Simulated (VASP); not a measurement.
A convergence study with VASP on ZnS (zinc blende): one setting is varied, all else stays as given below, so the limit is that of these other settings. ε∞ is the independent-particle value.

```yaml
crystal:
  lattice:
    - [0.00000, 2.70500, 2.70500]
    - [2.70500, 0.00000, 2.70500]
    - [2.70500, 2.70500, 0.00000]
  atoms:
    - { symbol: Zn, position: [0.00000, 0.00000, 0.00000] }
    - { symbol: S, position: [0.25000, 0.25000, 0.25000] }
```

All values below come from PBE GGA, VASP's PBE PAW potentials (set 64) (plane waves; VASP). The tightest run used: 550 eV cut-off, 7×7×7 Γ-centred mesh, Gaussian smearing of 0.050 eV, potentials Zn S.

Task: The settings run are NBANDS = 10; NBANDS = 11; NBANDS = 13; NBANDS = 17; NBANDS = 25; NBANDS = 41; NBANDS = 73; NBANDS = 137. From which on does the mean ε∞ stay within 0.25 of the tightest run?

Result: From NBANDS = 17 on: it is off by 0.09 there and by no more than 0.25 in any finer run, while NBANDS = 13 is off by 0.30.
```
setting       mean ε∞  bands  difference judged ()
------------  -------  -----  --------------------
NBANDS = 10      4.36     10                  2.12
NBANDS = 11      5.42     11                  1.06
NBANDS = 13      6.18     13                  0.30
NBANDS = 17      6.39     17                  0.09
NBANDS = 25      6.44     25                  0.05
NBANDS = 41      6.46     41                  0.02
NBANDS = 73      6.48     73                  0.01
NBANDS = 137     6.48    137                  0.00
```

The compound is ZnS in the zinc blende structure. The cell was not relaxed at this level.
